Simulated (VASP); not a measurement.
Zr3Co2Si4O6 (an interface model), 15 atoms in the cell. The cell holds a interface, 15 atoms: a = 3.557 Å, b = 3.557 Å, c = 25.852 Å, α = 90.00°, β = 90.00°, γ = 120.00°. The cell was built by a generator and needn't be a form met in nature.

```yaml
Program: VASP 6.6.1
Task: relaxation of the atoms
Functional: LDA
Potentials_or_basis: VASP PAW LDA potentials, release 64 (O, Zr_sv, Si, Co)
Cutoff: 520 eV
k_mesh: 11 × 11 × 1
Occupations: methfessel-paxton, width 0.1 eV
Spin: no spin polarisation
Dipole_correction: yes
Further_INCAR_settings: ALGO = Normal; EDIFF = 1e-06; IBRION = 2; EDIFFG = -0.02; NSW = 90
```

Potentials or basis: VASP PAW LDA potentials, release 64 (O, Zr_sv, Si, Co).

The run is started by

```sh
$ cat potpaw_LDA.64/O/POTCAR potpaw_LDA.64/Zr_sv/POTCAR potpaw_LDA.64/Si/POTCAR potpaw_LDA.64/Co/POTCAR > POTCAR
$ mpirun -np 4 vasp_std > vasp.out
```

Hardware: 4 MPI ranks on AMD EPYC 9R45 96-Core Processor (Zen 5), with other jobs on the host.

Estimate the wall time of this run.

Run time: 16 min on 4 MPI ranks on AMD EPYC 9R45 96-Core Processor (Zen 5), with other jobs on the host, peak memory 0.49 GiB a rank. Counts: scf iterations 227, k points 16, ion steps 14.
